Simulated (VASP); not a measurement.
# LaAs (zincblende), LDA relaxation of cell and atoms: the unnamed code's output and VASP's

Start cell

```xyz
2
Lattice="0.0000 3.4042 3.4042 3.4042 0.0000 3.4042 3.4042 3.4042 0.0000" Properties=species:S:1:pos:R:3 pbc="T T T"
La    0.0000    0.0000    0.0000
As    1.7021    1.7021    1.7021
```

The unnamed code printed

```
basis re-selected at this cell: Δ(F+E_penalty+E_count) = +2.648e-4 eV, ΔP = -0.003 GPa vs the last step (what re-selecting the basis moved, of the pressure what is left beyond the Pulay correction that the steps carried, after the strain that the cell walked since its last selection, with what the two solves' SCF thresholds leave and, on support functions, any second-order correction that the steps lacked; it is no measure of the basis error at this ecutwfc). The dense FFT grid was sized anew with the basis: this SCF ran on 32×32×32 points, the steps before it on 36×36×36, so part of this shift can come from that change (see relax.cell in the input reference). This SCF's stress stands 1.21e-2 GPa from its target on what of the cell is left free (relax.cell.stress_tol is 5.00e-2 GPa) and its largest allowed force component is 4.16e-17 eV/Å (relax.f_tol is 5.00e-3 eV/Å): within both
SCF converged after 5 iterations
Free energy (F): -10851.708597 eV
Harris-Foulkes:  -10851.708597 eV  (|F-HF|=1.82e-12)
Internal energy: -10851.708597 eV  (E = F + TS)
E sigma→0 (E₀):  -10851.708597 eV
Fermi energy:    7.202965 eV
--- Per-component energies (eV) ---
  E_band       = -347.778263
  E_kinetic    = 296.769406
  E_local      = -2727.114777  (includes V_loc(G=0)·N_el)
  E_nonlocal   = -565.862024
  E_hartree    = 1357.814073
  E_xc         = -217.369105
  E_vxc        = -227.033616  (∫ρ·V_xc dr)
  E_paw        = -6997.744767  (= ΣΔE_a)
  E_vpaw       = 159.834493  (= ΣTr[D̂ρ^β])
  E_aug_tail   = 0.000009  (compensation charges beyond the density's cutoff)
  E_ewald      = -2000.599358
  E_core_change = 2.397946  (= ΣΔE_core)
  E_smearing   = -0.000000  (= −TS)
  E_closure    = 0.000000  (closes the sum)
  Σ components = -10851.708597   (vs F -10851.708597, Δ=0.00e0)
--- Forces (eV/Å), atoms counted from 1 ---
  atom   1  La     0.00000000     0.00000000     0.00000000
  atom   2  As     0.00000000     0.00000000     0.00000000
  max |Σ_I F_I| component: 1.02e-16 eV/Å
--- Stress (GPa, compression-positive) ---
       -0.012072      -0.000000      -0.000000
       -0.000000      -0.012072       0.000000
       -0.000000       0.000000      -0.012072
  P = ⅓ Tr σ = -0.0121 GPa (-0.121 kbar)
--- Relaxed structure (4 steps of the walk, 4 accepted, 1 SCFs on fresh bases) ---
  F+E_penalty+E_count = -10851.70859715 eV   max|allowed force component| = 4.163e-17 eV/Å   (the final SCF, on the basis selected at the relaxed cell)
  cell:  # Å, volume = 73.9001 Å³
    - [3.6686678636848253e-33, 3.3307218913199947, 3.3307218913199947]
    - [3.3307218913199947, 3.165499875436385e-33, 3.3307218913199947]
    - [3.3307218913199947, 3.3307218913199947, 1.789749426554576e-33]
  atoms:
    - { symbol: La, position: [3.7716975617156854e-35, 4.243159756930145e-35, 2.828773171286762e-35] }
    - { symbol: As, position: [0.25, 0.25, 0.25] }
```

Each program uses its own PAW datasets. VASP's cell holds 16 valence electrons and the unnamed code's 26. LDA means the Perdew–Zunger form with relativistic exchange in VASP and the Perdew–Wang form in the unnamed code.

What does VASP give for the same cell and level of theory?

relaxed cell vector lengths 4.713, 4.713, 4.713 Å; relaxed cell volume 74.02 Å³.

From OUTCAR

```
k-points           NKPTS =     16   k-points in BZ     NKDIM =     16   number of bands    NBANDS=     15

   NELECT =      16.0000    total number of electrons

   dimension x,y,z NGX =    40 NGY =   40 NGZ =   40
   dimension x,y,z NGXF=    80 NGYF=   80 NGZF=   80

  energy-cutoff  :      600.00
  volume of cell :       74.02
      direct lattice vectors                 reciprocal lattice vectors
     0.000000000  3.332574814  3.332574814    -0.150034141  0.150034141  0.150034141
     3.332574814  0.000000000  3.332574814     0.150034141 -0.150034141  0.150034141
     3.332574814  3.332574814  0.000000000     0.150034141  0.150034141 -0.150034141

 k-points in reciprocal lattice and weights: KPOINTS created by Atomic Simulation Env
   0.00000000  0.00000000  0.00000000       0.005
   0.16666667  0.00000000  0.00000000       0.037
   0.33333333  0.00000000  0.00000000       0.037
   0.50000000  0.00000000  0.00000000       0.019
   0.16666667  0.16666667  0.00000000       0.028
   0.33333333  0.16666667  0.00000000       0.111
   0.50000000  0.16666667  0.00000000       0.111
  -0.33333333  0.16666667  0.00000000       0.111
   ...

 E-fermi :   4.0269

 k-point     1 :       0.0000    0.0000    0.0000
  band No.  band energies     occupation
      1     -28.3315      2.00000
      2     -12.0442      2.00000
      3     -12.0442      2.00000
      4     -12.0442      2.00000
      5      -5.6721      2.00000
      6       2.2135      2.00000
      7       2.2135      2.00000
      8       2.2135      2.00000
      9       4.9136      0.00000
     10       6.0868      0.00000
     11       6.0868      0.00000
     12       6.0868      0.00000
     13       6.2567      0.00000
     14       6.2567      0.00000
     15       6.2567      0.00000

 k-point     2 :       0.1667    0.0000    0.0000
  band No.  band energies     occupation
      1     -28.3275      2.00000
      2     -12.1359      2.00000
      3     -12.0542      2.00000
      4     -12.0542      2.00000
      5      -5.5134      2.00000
      6       2.0188      2.00000
      7       2.3305      2.00000
      8       2.3305      2.00000
      9       5.3848      0.00000
     10       5.9845      0.00000
     11       5.9845      0.00000
     12       6.0659      0.00000
     13       6.2064      0.00000
     14       6.2064      0.00000
     15       6.2584      0.00000

 k-point     3 :       0.3333    0.0000    0.0000
  band No.  band energies     occupation
      1     -28.3194      2.00000
      2     -12.3081      2.00000
      3     -12.0738      2.00000
      4     -12.0738      2.00000
      5      -5.2250      2.00000
      6       2.0419      2.00000
      7       2.5354      2.00000
      8       2.5354      2.00000
      9       5.7146      0.00000
     10       5.9205      0.00000
     11       5.9205      0.00000
     12       6.0349      0.00000
     13       6.2049      0.00000
     14       6.2049      0.00000
     15       6.2618      0.00000

 k-point     4 :       0.5000    0.0000    0.0000
  band No.  band energies     occupation
      1     -28.3154      2.00000
      2     -12.3893      2.00000
      3     -12.0836      2.00000
      4     -12.0836      2.00000
      5      -5.0966      2.00000
      6       2.2576      2.00000
      7       2.6164      2.00000
      8       2.6164      2.00000
      9       5.7344      0.00000
     10       5.9412      0.00000
     11       5.9598      0.00000
     12       5.9598      0.00000
     13       6.2123      0.00000
     14       6.2123      0.00000
     15       6.2635      0.00000

 k-point     5 :       0.1667    0.1667    0.0000
  band No.  band energies     occupation
      1     -28.3261      2.00000
      2     -12.1433      2.00000
      3     -12.0688      2.00000
      4     -12.0688      2.00000
      5      -5.4599      2.00000
      6       1.8319      2.00000
      7       2.4562      2.00000
      8       2.4562      2.00000
      9       5.4471      0.00000
     10       5.6768      0.00000
     11       6.1178      0.00000
     12       6.1178      0.00000
     13       6.1276      0.00000
     14       6.2757      0.00000
     15       6.2759      0.00000

 k-point     6 :       0.3333    0.1667    0.0000
  band No.  band energies     occupation
      1     -28.3194      2.00000
      2     -12.2724      2.00000
      3     -12.0946      2.00000
      4     -12.0909      2.00000
      5      -5.2143      2.00000
      6       1.7744      2.00000
      7       2.6528      2.00000
      8       2.7079      2.00000
      9       5.3694      0.00000
     10       5.8498      0.00000
     11       6.0353      0.00000
     12       6.1051      0.00000
     13       6.1631      0.00000
     14       6.2391      0.00000
     15       6.2875      0.00000

 ...

  Total       -0.0003715     -0.0003715     -0.0003715      0.0000000      0.0000000     -0.0000000
  in kB       -0.0080411     -0.0080411     -0.0080411      0.0000000      0.0000000     -0.0000000
  external PRESSURE =      -0.0080411 kB  Pullay stress =       0.0000000 kB

 POSITION                                       TOTAL-FORCE (eV/Angst)
 -----------------------------------------------------------------------------------
      0.00000      0.00000      0.00000         0.000000     -0.000000      0.000000
      1.66629      1.66629      1.66629        -0.000000      0.000000     -0.000000
 -----------------------------------------------------------------------------------
    total drift:                               -0.000000     -0.000000     -0.000000

  FREE ENERGIE OF THE ION-ELECTRON SYSTEM (eV)
  ---------------------------------------------------
  free  energy   TOTEN  =       -12.8617604433 eV

  energy  without entropy=      -12.8617604433  energy(sigma->0) =      -12.86176044
```

The LDA relaxation behind this (2 atoms in its input) took 30 s of wall time on one MPI rank of Intel Xeon Platinum 8488C. The command was `mpirun -np 1 vasp_std`. The host was shared with other jobs, which can slow a run.
